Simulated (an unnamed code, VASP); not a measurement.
# CdH2Se2: VASP beside the unnamed code

Aim: how closely do two programs agree when they are given the same cell, functional and k mesh? The cell is generated by rule, not measured, and may not be a known phase. The cell is taken from a series of runs on this material, whose earlier steps may have relaxed, scaled, displaced or heated it; both programs get it as it stands.

Method: plane waves, with VASP 6.6.1 beside it; PBEsol and PBE, in the unnamed code.

### 1. The starting structure

It takes space group P-3m1 (No. 164, trigonal). The conventional cell has a = 4.323 Å, b = 4.323 Å, c = 5.900 Å, α = 90.00°, β = 90.00°, γ = 120.00°. Nearest to Cd lie 6 Se at 2.81 Å. Nearest to H lie 1 Se at 1.49 Å. Nearest to Se lie 1 H at 1.49 Å and 3 Cd at 2.81 Å. Farther neighbours and most contacts between anions are not listed.

### 2. VASP: zone-centre phonons, PBEsol

Second derivatives magnify differences that forces hide, and they need a tight electronic threshold.

Lines of VASP's logs that name or quote its potential files are left out.

Input file INCAR:

```
SYSTEM = CdH2Se2
PREC = Accurate
ENCUT = 500
EDIFF = 1E-08
NELM = 120
ISMEAR = 0
SIGMA = 0.01
LREAL = .FALSE.
ALGO = Normal
GGA = PS
NBANDS = 19
LORBIT = 11
LWAVE = .FALSE.
LCHARG = .FALSE.
ISIF = 2
IBRION = 8
LEPSILON = .TRUE.
LASPH = .TRUE.
GGA_COMPAT = .FALSE.
EFERMI = MIDGAP
KPAR = 2
```

Input file POSCAR:

```
CdH2Se2
1.0
    4.3232027255      0.0000030369      0.0000000000
   -2.1616039927      3.7440018675      0.0000000000
    0.0000000000      0.0000000000      5.8999755183
Cd H Se
1 2 2
Direct
    0.0000000000      0.0000000000      0.0000000000
    0.6666666667      0.3333333333      0.5300719403
    0.3333333333      0.6666666667      0.4699280597
    0.6666666667      0.3333333333      0.7823062573
    0.3333333333      0.6666666667      0.2176937427
```

Input file KPOINTS:

```
Automatic mesh
0
Gamma
6 6 4
0 0 0
```

The projector-augmented-wave data sets are Cd, H and Se (PBE family, release 64).

On the command line:

```bash
> mpirun -np 2 vasp_std
```

Numbers of over 12 decimals in the logs are rounded to 6 here.

What it wrote:

```text
[banner, memory and clock lines left out]
running    2 mpi-ranks, on    1 nodes
 distrk:  each k-point on    1 cores,    2 groups
 distr:  one band on    1 cores,    1 groups

 POSCAR found type information on POSCAR CdH Se
 POSCAR found :  3 types and       5 ions
|                                                                             |
|               ----> ADVICE to this user running VASP <----                  |
|                                                                             |
|     You enforced a specific xc type in the INCAR file but a different       |
|     [... a line on the potential file left out ...]
|     I HOPE YOU KNOW WHAT YOU ARE DOING!                                     |
|                                                                             |

 LDA part: xc-table for (Slater+PW92), standard interpolation
 POSCAR, INCAR and KPOINTS ok, starting setup
 FFT: planning ... GRIDC
 FFT: planning ... GRID_SOFT
 FFT: planning ... GRID
 WAVECAR not read
 entering main loop
       N       E                     dE             d eps       ncg     rms          rms(c)
DAV:   1     0.148503874631E+03    0.14850E+03   -0.11821E+04   912   0.116E+03
DAV:   2    -0.729554278297E+01   -0.15580E+03   -0.15088E+03  1072   0.264E+02
DAV:   3    -0.166877433910E+02   -0.93922E+01   -0.93413E+01  1112   0.654E+01
DAV:   4    -0.167714466225E+02   -0.83703E-01   -0.83669E-01  1042   0.587E+00
DAV:   5    -0.167719992406E+02   -0.55262E-03   -0.55260E-03  1091   0.462E-01    0.795E+00
DAV:   6    -0.162220021515E+02    0.55000E+00   -0.10729E+00  1004   0.131E+01    0.594E+00
DAV:   7    -0.161518877220E+02    0.70114E-01   -0.53967E-01  1020   0.455E+00    0.239E+00
DAV:   8    -0.161485205065E+02    0.33672E-02   -0.72694E-02   948   0.313E+00    0.508E-01
DAV:   9    -0.161481005427E+02    0.41996E-03   -0.92577E-03   998   0.125E+00    0.117E-01
DAV:  10    -0.161479643924E+02    0.13615E-03   -0.10684E-03  1018   0.336E-01    0.372E-02
DAV:  11    -0.161480259710E+02   -0.61579E-04   -0.28756E-04  1066   0.142E-01    0.300E-02
DAV:  12    -0.161480193866E+02    0.65844E-05   -0.40104E-05  1050   0.642E-02    0.929E-03
DAV:  13    -0.161480226363E+02   -0.32497E-05   -0.89773E-06   981   0.212E-02    0.270E-03
DAV:  14    -0.161480229218E+02   -0.28550E-06   -0.66380E-07  1132   0.495E-03    0.131E-03
DAV:  15    -0.161480229740E+02   -0.52224E-07   -0.14517E-07   975   0.265E-03    0.681E-04
DAV:  16    -0.161480230262E+02   -0.52169E-07   -0.58637E-08   970   0.123E-03    0.543E-04
DAV:  17    -0.161480230271E+02   -0.90449E-09   -0.24398E-09   711   0.293E-04
   1 F= -.16148023E+02 E0= -.16148023E+02  d E =0.000000E+00
 Linear response reoptimize wavefunctions to high precision
DAV:   1    -0.161480230293E+02   -0.22264E-08   -0.18840E-09   744   0.311E-04
DAV:   2    -0.161480230293E+02   -0.77307E-11   -0.15332E-10   534   0.950E-05
 Linear response G [H, r] |phi>, progress :
  Direction:   1
       N       E                     dE             d eps       ncg     rms
RMM:   1    -0.113558513425E+03   -0.11356E+03    0.17227E+02  1870   0.808E+01
RMM:   2    -0.112139695946E+03    0.14188E+01   -0.96458E+00  1493   0.186E+01
RMM:   3    -0.112286883198E+03   -0.14719E+00   -0.18107E-01  1572   0.202E+00
RMM:   4    -0.112291594035E+03   -0.47108E-02   -0.55352E-03  1627   0.290E-01
RMM:   5    -0.112291712416E+03   -0.11838E-03   -0.39201E-04  1654   0.508E-02
RMM:   6    -0.112291708107E+03    0.43088E-05   -0.87492E-05  1697   0.100E-02
RMM:   7    -0.112291704598E+03    0.35091E-05   -0.39703E-05  1541   0.241E-03
RMM:   8    -0.112291704525E+03    0.72513E-07   -0.46760E-05  1332   0.984E-04
RMM:   9    -0.112291704928E+03   -0.40316E-06   -0.12083E-04  1204   0.703E-04
RMM:  10    -0.112291702899E+03    0.20291E-05   -0.19686E-04  1087   0.644E-04
RMM:  11    -0.112291702960E+03   -0.60347E-07   -0.11946E-04  1033   0.643E-04
RMM:  12    -0.112291702990E+03   -0.29838E-07   -0.89765E-05   954   0.634E-04
RMM:  13    -0.112291703156E+03   -0.16622E-06   -0.12371E-04   897   0.642E-04
 Linear response G [H, r] |phi>, progress :
  Direction:   2
       N       E                     dE             d eps       ncg     rms
RMM:   1    -0.115618564352E+03   -0.11562E+03    0.15292E+02  1856   0.807E+01
RMM:   2    -0.114717705554E+03    0.90086E+00   -0.95497E+00  1476   0.182E+01
RMM:   3    -0.114812948046E+03   -0.95242E-01   -0.16914E-01  1552   0.190E+00
RMM:   4    -0.114815759635E+03   -0.28116E-02   -0.46969E-03  1622   0.269E-01
RMM:   5    -0.114815831811E+03   -0.72177E-04   -0.21247E-04  1643   0.446E-02
RMM:   6    -0.114815832164E+03   -0.35227E-06   -0.22134E-05  1691   0.854E-03
RMM:   7    -0.114815831398E+03    0.76541E-06   -0.41978E-06  1538   0.211E-03
RMM:   8    -0.114815831130E+03    0.26815E-06    0.30562E-05  1335   0.879E-04
[...]
RMM:   3    -0.113003949612E+01    0.20508E+00   -0.16400E-01  1366   0.172E+00    0.116E+00
RMM:   4    -0.114586936873E+01   -0.15830E-01   -0.11557E-01  1421   0.133E+00    0.282E-01
RMM:   5    -0.116905317491E+01   -0.23184E-01    0.32696E-03  1416   0.395E-01    0.102E-01
RMM:   6    -0.117246867641E+01   -0.34155E-02    0.65690E-04  1553   0.645E-02    0.662E-02
RMM:   7    -0.117634067676E+01   -0.38720E-02    0.83439E-04  1483   0.574E-02    0.164E-02
[...]
RMM:   6    -0.439239181544E+00   -0.23092E-04   -0.67334E-07  1555   0.369E-03    0.253E-03
RMM:   7    -0.439272566522E+00   -0.33385E-04   -0.39072E-07  1439   0.246E-03    0.338E-04
RMM:   8    -0.439270855156E+00    0.17114E-05   -0.55728E-08  1534   0.357E-04    0.161E-04
RMM:   9    -0.439272437333E+00   -0.15822E-05   -0.49828E-08  1481   0.369E-04    0.417E-05
RMM:  10    -0.439272363330E+00    0.74003E-07    0.20648E-08  1595   0.635E-05    0.172E-05
RMM:  11    -0.439272294482E+00    0.68848E-07   -0.64829E-09  1602   0.251E-05    0.346E-06
RMM:  12    -0.439272294473E+00    0.85688E-11   -0.13004E-08  1535   0.735E-06    0.712E-07
 first order change of Fermi-energy   0.19561E-04
 force on displaced ion       1 direction 3 :   0.000  -0.000  -3.330
 Born effective charge ion    1 direction 3 :   0.000   0.000   1.743
 Linear response progress:
  Degree of freedom:   3/  6
       N       E                     dE             d eps       ncg     rms          rms(c)
RMM:   1    -0.147665114159E-01   -0.14767E-01   -0.35292E-03  5735   0.590E-01
RMM:   2    -0.144187556077E-01    0.34776E-03   -0.56553E-04  4460   0.125E-01    0.748E-02
RMM:   3    -0.145460939799E-01   -0.12734E-03   -0.22261E-05  4833   0.237E-02    0.436E-02
RMM:   4    -0.148147960605E-01   -0.26870E-03   -0.29245E-05  4674   0.272E-02    0.328E-03
RMM:   5    -0.148171595136E-01   -0.23635E-05   -0.47829E-07  4955   0.473E-03    0.951E-04
RMM:   6    -0.148127468553E-01    0.44127E-05    0.48910E-08  4704   0.120E-03    0.395E-04
RMM:   7    -0.148100023460E-01    0.27445E-05    0.64205E-08  4843   0.727E-04    0.724E-05
RMM:   8    -0.148102362703E-01   -0.23392E-06   -0.65171E-09  5144   0.852E-05    0.416E-05
RMM:   9    -0.148102099497E-01    0.26321E-07   -0.70707E-09  4688   0.764E-05    0.502E-06
RMM:  10    -0.148102108954E-01   -0.94572E-09   -0.96133E-09  5226   0.121E-05    0.255E-06
 first order change of Fermi-energy   0.73167E-05
 force on displaced ion       2 direction 1 :  -0.353  -0.000   0.000
 Born effective charge ion    2 direction 1 :  -0.093  -0.000   0.000
 Linear response progress:
  Degree of freedom:   4/  6
       N       E                     dE             d eps       ncg     rms          rms(c)
RMM:   1    -0.174519106627E-01   -0.17452E-01    0.12138E-02  2297   0.667E-01
RMM:   2    -0.155706208077E-01    0.18813E-02   -0.14616E-03  1417   0.184E-01    0.143E-01
RMM:   3    -0.156603632735E-01   -0.89742E-04   -0.12601E-04  1506   0.542E-02    0.833E-02
RMM:   4    -0.159916848749E-01   -0.33132E-03   -0.10911E-04  1445   0.492E-02    0.156E-02
RMM:   5    -0.160394126382E-01   -0.47728E-04   -0.10413E-05  1519   0.972E-03    0.246E-03
RMM:   6    -0.160378382975E-01    0.15743E-05   -0.22047E-07  1411   0.287E-03    0.981E-04
RMM:   7    -0.160376371350E-01    0.20116E-06   -0.14615E-07  1496   0.108E-03    0.373E-04
RMM:   8    -0.160367991041E-01    0.83803E-06    0.10743E-08  1393   0.564E-04    0.113E-04
RMM:   9    -0.160365611193E-01    0.23798E-06    0.20293E-09  1385   0.167E-04    0.397E-05
RMM:  10    -0.160365316650E-01    0.29454E-07    0.15020E-08  1475   0.798E-05    0.129E-05
RMM:  11    -0.160365091276E-01    0.22537E-07    0.20648E-09  1508   0.207E-05    0.445E-06
RMM:  12    -0.160365025747E-01    0.65529E-08   -0.12525E-09  1442   0.775E-06    0.187E-06
 first order change of Fermi-energy   0.37227E+00
 force on displaced ion       2 direction 3 :  -0.000   0.000 -18.755
 Born effective charge ion    2 direction 3 :   0.000   0.000   0.110
 Linear response progress:
  Degree of freedom:   5/  6
       N       E                     dE             d eps       ncg     rms          rms(c)
RMM:   1    -0.847089522809E-01   -0.84709E-01    0.74674E-02  6713   0.131E+00
RMM:   2    -0.845789572408E-01    0.13000E-03   -0.16951E-03  4484   0.239E-01    0.884E-02
RMM:   3    -0.846825059483E-01   -0.10355E-03   -0.47748E-05  4850   0.381E-02    0.512E-02
RMM:   4    -0.849250976076E-01   -0.24259E-03   -0.32248E-05  4847   0.335E-02    0.669E-03
RMM:   5    -0.849430233002E-01   -0.17926E-04   -0.44889E-07  5053   0.424E-03    0.252E-03
RMM:   6    -0.849418005165E-01    0.12228E-05   -0.12202E-07  4966   0.159E-03    0.401E-04
RMM:   7    -0.849423699266E-01   -0.56941E-06   -0.29384E-08  5078   0.501E-04    0.615E-05
RMM:   8    -0.849423950684E-01   -0.25142E-07   -0.16748E-08  5103   0.907E-05    0.387E-05
RMM:   9    -0.849423502452E-01    0.44823E-07    0.84469E-09  4983   0.642E-05    0.847E-06
RMM:  10    -0.849423884364E-01   -0.38191E-07   -0.10646E-08  5058   0.140E-05    0.420E-06
RMM:  11    -0.849424111341E-01   -0.22698E-07    0.94211E-09  4467   0.105E-05    0.546E-07
RMM:  12    -0.849424080012E-01    0.31328E-08    0.77579E-09  3304   0.680E-06    0.234E-07
 first order change of Fermi-energy  -0.37119E-04
 force on displaced ion       4 direction 1 :  -2.997  -0.003   0.000
 Born effective charge ion    4 direction 1 :  -1.469  -0.000  -0.000
 Linear response progress:
  Degree of freedom:   6/  6
       N       E                     dE             d eps       ncg     rms          rms(c)
RMM:   1    -0.944891863946E-01   -0.94489E-01    0.14412E-01  2057   0.152E+00
RMM:   2    -0.939330990130E-01    0.55609E-03   -0.35680E-03  1422   0.329E-01    0.187E-01
RMM:   3    -0.938695997751E-01    0.63499E-04   -0.34177E-04  1529   0.720E-02    0.945E-02
RMM:   4    -0.939988300930E-01   -0.12923E-03   -0.10334E-04  1508   0.458E-02    0.239E-02
RMM:   5    -0.939634786364E-01    0.35351E-04   -0.12547E-05  1493   0.138E-02    0.613E-03
RMM:   6    -0.939598453843E-01    0.36333E-05   -0.55845E-07  1463   0.412E-03    0.171E-03
RMM:   7    -0.939605460062E-01   -0.70062E-06   -0.27025E-07  1520   0.150E-03    0.515E-04
RMM:   8    -0.939634642930E-01   -0.29183E-05   -0.20573E-08  1412   0.789E-04    0.185E-04
RMM:   9    -0.939636448648E-01   -0.18057E-06    0.33646E-09  1497   0.292E-04    0.673E-05
RMM:  10    -0.939635439424E-01    0.10092E-06   -0.12746E-08  1527   0.101E-04    0.201E-05
RMM:  11    -0.939635789011E-01   -0.34959E-07   -0.46870E-09  1581   0.298E-05    0.549E-06
RMM:  12    -0.939635966699E-01   -0.17769E-07   -0.14975E-08  1503   0.111E-05    0.251E-06
RMM:  13    -0.939636005200E-01   -0.38501E-08   -0.69598E-09  1412   0.629E-06    0.786E-07
 first order change of Fermi-energy   0.26750E+00
 force on displaced ion       4 direction 3 :  -0.000   0.000 -22.084
 Born effective charge ion    4 direction 3 :   0.000   0.000  -0.977
 Born effective charges drift removed
 Linear response finished
```

(Part 1 of 4 ends here.)

[Lines on the potential files, build, host, timing and source positions are cut from VASP's logs without a mark.]

[Logs are printed without paths, hosts, clocks, repeated set-up lines and the standing remarks that a program may print on its own settings, such as how far it seeks lower states.]

[Hosts, paths, dates, database ids (printed as entryN), source tags and the programs' standing remarks are cut or masked in the printed files.]

[VASP runs that did not converge can be left out without a line of their own.]
